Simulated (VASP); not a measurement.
OSZICAR of a VASP run on HfC:

### OSZICAR
```
...
DAV:   4    -0.203584378078E+03    0.75752E+00   -0.18817E+00  4872   0.524E+00    0.226E+00
DAV:   5    -0.203614038024E+03   -0.29660E-01   -0.48645E-01  4168   0.173E+00    0.178E+00
DAV:   6    -0.203597270729E+03    0.16767E-01   -0.62986E-02  3868   0.717E-01    0.975E-01
DAV:   7    -0.203596499199E+03    0.77153E-03   -0.15911E-02  4000   0.291E-01    0.605E-01
DAV:   8    -0.203597333581E+03   -0.83438E-03   -0.42565E-03  4104   0.164E-01    0.390E-01
DAV:   9    -0.203596072326E+03    0.12613E-02   -0.32276E-03  4296   0.179E-01    0.131E-01
DAV:  10    -0.203596107840E+03   -0.35515E-04   -0.63715E-04  4128   0.861E-02    0.141E-01
DAV:  11    -0.203596106907E+03    0.93329E-06   -0.95377E-05  3620   0.313E-02
   2 F= -.20359611E+03 E0= -.20359495E+03  d E =-.520226E+00
       N       E                     dE             d eps       ncg     rms          rms(c)
DAV:   1    -0.203597014859E+03   -0.90702E-03   -0.23562E+00  3360   0.518E+00    0.253E+00
DAV:   2    -0.203608271811E+03   -0.11257E-01   -0.11774E-01  4016   0.115E+00    0.938E-01
DAV:   3    -0.203633298341E+03   -0.25027E-01   -0.14952E-01  4492   0.153E+00    0.165E+00
DAV:   4    -0.203604653027E+03    0.28645E-01   -0.58594E-02  4656   0.106E+00    0.350E-01
DAV:   5    -0.203605247203E+03   -0.59418E-03   -0.11056E-02  4272   0.313E-01    0.247E-01
DAV:   6    -0.203604745063E+03    0.50214E-03   -0.22239E-03  3916   0.154E-01    0.141E-01
DAV:   7    -0.203604747355E+03   -0.22920E-05   -0.28343E-04  3912   0.419E-02    0.108E-01
DAV:   8    -0.203604757784E+03   -0.10429E-04   -0.58446E-05  3268   0.225E-02    0.402E-02
DAV:   9    -0.203604748090E+03    0.96934E-05   -0.23311E-05  2744   0.144E-02
   3 F= -.20360475E+03 E0= -.20360377E+03  d E =-.528867E+00
       N       E                     dE             d eps       ncg     rms          rms(c)
DAV:   1    -0.203610324976E+03   -0.55672E-02   -0.50980E+00  3360   0.821E+00    0.255E+00
DAV:   2    -0.203625185253E+03   -0.14860E-01   -0.17505E-01  3944   0.145E+00    0.937E-01
DAV:   3    -0.203631405070E+03   -0.62198E-02   -0.42563E-02  4448   0.793E-01    0.104E+00
DAV:   4    -0.203624243923E+03    0.71611E-02   -0.28863E-02  4532   0.779E-01    0.428E-01
DAV:   5    -0.203624155371E+03    0.88551E-04   -0.35978E-03  3800   0.180E-01    0.260E-01
DAV:   6    -0.203623835416E+03    0.31995E-03   -0.16539E-03  4184   0.149E-01    0.888E-02
DAV:   7    -0.203623832672E+03    0.27445E-05   -0.45863E-04  3864   0.649E-02    0.668E-02
DAV:   8    -0.203623830126E+03    0.25461E-05   -0.22662E-05  2708   0.160E-02
   4 F= -.20362383E+03 E0= -.20362257E+03  d E =-.190820E-01
       N       E                     dE             d eps       ncg     rms          rms(c)
DAV:   1    -0.203623482778E+03    0.34989E-03   -0.67519E-01  3368   0.299E+00    0.942E-01
DAV:   2    -0.203625554733E+03   -0.20720E-02   -0.23764E-02  3976   0.546E-01    0.358E-01
DAV:   3    -0.203627403510E+03   -0.18488E-02   -0.11824E-02  4468   0.418E-01    0.513E-01
DAV:   4    -0.203625184009E+03    0.22195E-02   -0.49922E-03  4656   0.317E-01    0.154E-01
DAV:   5    -0.203625308882E+03   -0.12487E-03   -0.10054E-03  4184   0.891E-02    0.104E-01
DAV:   6    -0.203625224414E+03    0.84468E-04   -0.47444E-04  3916   0.708E-02    0.423E-02
DAV:   7    -0.203625225781E+03   -0.13671E-05   -0.46772E-05  3120   0.190E-02
   5 F= -.20362523E+03 E0= -.20362388E+03  d E =-.204777E-01
       N       E                     dE             d eps       ncg     rms          rms(c)
DAV:   1    -0.203626360351E+03   -0.11359E-02   -0.10253E+00  3376   0.361E+00    0.997E-01
DAV:   2    -0.203629023053E+03   -0.26627E-02   -0.32067E-02  3832   0.611E-01    0.411E-01
DAV:   3    -0.203628814586E+03    0.20847E-03   -0.15977E-03  4116   0.154E-01    0.255E-01
DAV:   4    -0.203629403521E+03   -0.58893E-03   -0.24749E-03  4140   0.197E-01    0.229E-01
DAV:   5    -0.203628880058E+03    0.52346E-03   -0.31270E-03  4488   0.228E-01    0.114E-01
DAV:   6    -0.203628786382E+03    0.93676E-04   -0.36307E-04  3624   0.943E-02    0.234E-02
DAV:   7    -0.203628789712E+03   -0.33301E-05   -0.51754E-05  3272   0.238E-02
   6 F= -.20362879E+03 E0= -.20362741E+03  d E =-.356393E-02
       N       E                     dE             d eps       ncg     rms          rms(c)
DAV:   1    -0.203628792429E+03   -0.60467E-05   -0.13785E-01  3392   0.132E+00    0.366E-01
DAV:   2    -0.203629161763E+03   -0.36933E-03   -0.43356E-03  3844   0.225E-01    0.153E-01
DAV:   3    -0.203629134081E+03    0.27682E-04   -0.18343E-04  4200   0.681E-02    0.807E-02
DAV:   4    -0.203629176705E+03   -0.42624E-04   -0.20860E-04  3736   0.641E-02    0.687E-02
DAV:   5    -0.203629147890E+03    0.28815E-04   -0.22383E-04  3604   0.687E-02    0.375E-02
DAV:   6    -0.203629137187E+03    0.10704E-04   -0.24753E-05  2632   0.185E-02    0.185E-02
DAV:   7    -0.203629136640E+03    0.54694E-06   -0.48118E-06  2044   0.748E-03
   7 F= -.20362914E+03 E0= -.20362775E+03  d E =-.391086E-02
       N       E                     dE             d eps       ncg     rms          rms(c)
DAV:   1    -0.203629514268E+03   -0.37708E-03   -0.29715E-01  3376   0.192E+00    0.399E-01
DAV:   2    -0.203630232214E+03   -0.71795E-03   -0.81271E-03  3840   0.316E-01    0.226E-01
DAV:   3    -0.203630438622E+03   -0.20641E-03   -0.18654E-03  4440   0.188E-01    0.192E-01
DAV:   4    -0.203630326753E+03    0.11187E-03   -0.19852E-03  4384   0.193E-01    0.163E-01
DAV:   5    -0.203630191338E+03    0.13542E-03   -0.21108E-04  3508   0.581E-02    0.722E-02
DAV:   6    -0.203630159886E+03    0.31452E-04   -0.11440E-04  3248   0.459E-02    0.131E-02
DAV:   7    -0.203630163383E+03   -0.34973E-05   -0.34143E-05  3064   0.189E-02
   8 F= -.20363016E+03 E0= -.20362881E+03  d E =-.102674E-02
       N       E                     dE             d eps       ncg     rms          rms(c)
DAV:   1    -0.203630041877E+03    0.11801E-03   -0.16582E-01  3376   0.144E+00    0.297E-01
DAV:   2    -0.203630446413E+03   -0.40454E-03   -0.45535E-03  3840   0.237E-01    0.173E-01
DAV:   3    -0.203630559185E+03   -0.11277E-03   -0.10460E-03  4408   0.140E-01    0.148E-01
DAV:   4    -0.203630498780E+03    0.60405E-04   -0.10921E-03  4008   0.144E-01    0.121E-01
DAV:   5    -0.203630421692E+03    0.77088E-04   -0.12182E-04  3428   0.443E-02    0.504E-02
DAV:   6    -0.203630406661E+03    0.15031E-04   -0.61225E-05  3168   0.336E-02    0.969E-03
DAV:   7    -0.203630408458E+03   -0.17970E-05   -0.17674E-05  2324   0.140E-02
   9 F= -.20363041E+03 E0= -.20362909E+03  d E =-.127182E-02
       N       E                     dE             d eps       ncg     rms          rms(c)
DAV:   1    -0.203629717219E+03    0.68944E-03   -0.43097E-01  3368   0.242E+00    0.578E-01
DAV:   2    -0.203631269860E+03   -0.15526E-02   -0.16331E-02  3436   0.433E-01    0.195E-01
DAV:   3    -0.203631268433E+03    0.14263E-05   -0.41505E-04  4156   0.722E-02    0.122E-01
DAV:   4    -0.203631352975E+03   -0.84542E-04   -0.36994E-04  4036   0.818E-02    0.103E-01
DAV:   5    -0.203631276172E+03    0.76804E-04   -0.43559E-04  3952   0.918E-02    0.633E-02
DAV:   6    -0.203631268521E+03    0.76504E-05   -0.40149E-05  3196   0.234E-02
  10 F= -.20363127E+03 E0= -.20363002E+03  d E =-.860063E-03
       N       E                     dE             d eps       ncg     rms          rms(c)
DAV:   1    -0.203629218744E+03    0.20574E-02   -0.68128E-01  3360   0.305E+00    0.735E-01
DAV:   2    -0.203631644674E+03   -0.24259E-02   -0.25360E-02  3416   0.546E-01    0.238E-01
DAV:   3    -0.203631714859E+03   -0.70185E-04   -0.12443E-03  4284   0.136E-01    0.167E-01
DAV:   4    -0.203631788270E+03   -0.73410E-04   -0.12027E-03  4060   0.151E-01    0.160E-01
DAV:   5    -0.203631618794E+03    0.16948E-03   -0.35175E-04  3892   0.855E-02    0.481E-02
DAV:   6    -0.203631632645E+03   -0.13851E-04   -0.10590E-04  3856   0.338E-02    0.366E-02
DAV:   7    -0.203631630913E+03    0.17318E-05   -0.11250E-05  2204   0.119E-02
  11 F= -.20363163E+03 E0= -.20363045E+03  d E =-.122246E-02
       N       E                     dE             d eps       ncg     rms          rms(c)
DAV:   1    -0.203631642215E+03   -0.95698E-05   -0.21521E-01  3368   0.176E+00    0.285E-01
DAV:   2    -0.203632282943E+03   -0.64073E-03   -0.64970E-03  3672   0.302E-01    0.167E-01
DAV:   3    -0.203632363603E+03   -0.80660E-04   -0.15453E-03  4392   0.154E-01    0.170E-01
DAV:   4    -0.203632235175E+03    0.12843E-03   -0.19492E-04  3680   0.601E-02    0.132E-01
DAV:   5    -0.203632210515E+03    0.24660E-04   -0.10756E-04  3544   0.373E-02    0.581E-02
DAV:   6    -0.203632213301E+03   -0.27866E-05   -0.41528E-05  3264   0.202E-02
  12 F= -.20363221E+03 E0= -.20363102E+03  d E =-.582388E-03
       N       E                     dE             d eps       ncg     rms          rms(c)
DAV:   1    -0.203627717001E+03    0.44935E-02   -0.19362E+00  3360   0.528E+00    0.871E-01
DAV:   2    -0.203633226517E+03   -0.55095E-02   -0.59526E-02  3384   0.867E-01    0.486E-01
DAV:   3    -0.203633423531E+03   -0.19701E-03   -0.45942E-03  4288   0.247E-01    0.360E-01
DAV:   4    -0.203633327602E+03    0.95928E-04   -0.26079E-03  4284   0.226E-01    0.280E-01
DAV:   5    -0.203633045657E+03    0.28194E-03   -0.59368E-04  3988   0.102E-01    0.972E-02
DAV:   6    -0.203633078491E+03   -0.32833E-04   -0.35525E-04  4268   0.734E-02    0.756E-02
DAV:   7    -0.203633064473E+03    0.14017E-04   -0.81127E-05  3520   0.302E-02    0.774E-02
DAV:   8    -0.203633064423E+03    0.49937E-07   -0.23451E-06  1916   0.569E-03
  13 F= -.20363306E+03 E0= -.20363186E+03  d E =-.143351E-02
```

Q: Which electronic solver shows in the log?

A: It is blocked Davidson (ALGO = Normal, or the opening steps of other solvers). The INCAR had ALGO = Normal.

Q: Can the final energy be trusted as converged?

A: The calculation finished and met its thresholds. It stopped with EDIFF = 1E-5, NELM = 100, NSW = 50 and EDIFFG = -0.03 after 13 ionic steps (PBE GGA, plane waves, VASP's PBE PAW potentials (set 64)).

The cell is a thin slab with vacuum, built from HfC (rock salt): (110) face.
